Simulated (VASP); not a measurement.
```
Cd
1.0
    1.49657    -2.59213     0.01497
    1.49657     2.59213     0.01497
    0.05851     0.00000     5.85101
Cd
2
Cartesian
  1.51119   0.86404   1.47772
  1.54045  -0.86404   4.40322
```

All values below come from PBE GGA, VASP's PBE PAW potentials (set 64) (plane waves; VASP 6.6.1). Settings: 480 eV cut-off, 14×14×6 Γ-centred mesh, first-order Methfessel-Paxton smearing of 0.10 eV, potentials Cd.

Give the stress tensor in GPa (positive for a compressed cell).

```
 1.08   0.00  -0.18
 0.00   0.96   0.00
-0.18   0.00   1.10
```
The pressure is its mean diagonal, 1.05 GPa.

The compound is Cd in the hcp structure. This cell was strained or had an atom moved on purpose.
